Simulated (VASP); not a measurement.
Crystal: Ga2SbP.

```xyz
4
Lattice="2.0502 1.1837 6.6642 -2.0502 1.1837 6.6642 0.0000 -2.3674 6.6642" Properties=species:S:1:pos:R:3 pbc="T T T"
P     0.0000    0.0000    0.0020
Sb    0.0000    0.0000   10.0023
Ga    0.0000    0.0000   12.6382
Ga    0.0000    0.0000    2.3484
```

The cell was built by a generator and needn't be a form met in nature.

The cell isn't the ideal one: uniaxial_z strain -0.7%.

Base run:

* Program: VASP 6.6.1
* Functional: r2SCAN
* Potentials or basis: VASP PAW PBE potentials, release 64 (P, Sb, Ga_d)
* Cutoff: 520 eV
* k mesh: 8 × 8 × 8
* Occupations: fermi-dirac, width 0.02 eV
* Spin: no spin polarisation

Its results: band gap on the k mesh none (metal or under the smearing width); pressure 0.5 GPa; largest force 0.009 eV/Å.

The run is repeated on the same cell with these changes: functional from r2SCAN to PBE; further incar settings from ALGO = Normal; EDIFF = 1e-07; NBANDS = 26 to ALGO = Fast; EDIFF = 1e-06; NBANDS = 26. What comes out?

Band gap on the k mesh none (metal or under the smearing width); pressure 2.7 GPa; largest force 0.081 eV/Å.

Caveats: the PAW data sets were made with another functional, which shifts forces and pressure a little (some runs).

Wall-clock times with 4 atoms in the input: PBE single point, 9.1 min; r2SCAN single point, 33 min. They ran on one MPI rank of Intel Xeon Platinum 8259CL (Skylake/Cascade Lake). Launch command: `mpirun -np 1 vasp_std > vasp.out`. Each time covers all that its run computed. The hosts were shared with other jobs.
